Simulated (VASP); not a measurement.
VASP runs on MoS2 (2H layered) share one base input (LDA (Ceperley-Alder, Perdew-Zunger), plane waves, VASP's LDA PAW potentials (set 64)) and change the settings named in each case.

**POSCAR**
```
MoS2
1
    1.5800000000    -2.7366400000     0.0000000000
    1.5800000000     2.7366400000     0.0000000000
    0.0000000000     0.0000000000    12.3000000000
Mo S
2 4
Direct
  0.3333330000   0.6666670000   0.2500000000
  0.6666670000   0.3333330000   0.7500000000
  0.3333330000   0.6666670000   0.8790000000
  0.6666670000   0.3333330000   0.3790000000
  0.6666670000   0.3333330000   0.1210000000
  0.3333330000   0.6666670000   0.6210000000
```

### KPOINTS
```
Automatic mesh
0
Gamma
7 7 2
0 0 0
```

### INCAR
```
! general
SYSTEM =MoS2
PREC   =Accurate
ENCUT  =550
LREAL  =F   ! projection in real space or not
LASPH  =T

! electronic loop
EDIFF  =1E-7
NELM   =100   ! most electronic steps
ALGO   =Normal   ! blocked Davidson
LMAXMIX=4

! smearing
ISMEAR =0
SIGMA  =0.05   ! width (eV)

! ions
ISIF   =2   ! forces and stress, cell fixed

! output
LWAVE  =F
LCHARG =F
```

POTCAR, in this order: Mo_sv S (LDA.64 set). Program: vasp_std.

| change | P (GPa) | electronic steps |
|---|---|---|
| base run | -6.76 | 16 |
| LOPTICS = .TRUE., NBANDS = 27, NEDOS = 601 | -6.76 | 16 |
| LOPTICS = .TRUE., NBANDS = 28, NEDOS = 601 | -6.76 | 16 |
| LOPTICS = .TRUE., NBANDS = 30, NEDOS = 601 | -6.76 | 16 |
| LOPTICS = .TRUE., NBANDS = 34, NEDOS = 601 | -6.78 | 15 |
| LOPTICS = .TRUE., NBANDS = 42, NEDOS = 601 | -6.76 | 15 |
| LOPTICS = .TRUE., NBANDS = 58, NEDOS = 601 | -6.76 | 15 |
| LOPTICS = .TRUE., NBANDS = 90, NEDOS = 601 | -6.77 | 16 |
| LOPTICS = .TRUE., NBANDS = 154, NEDOS = 601 | -6.75 | 14 |

The compound is MoS2 in the 2H layered structure. The cell was not relaxed at this level.
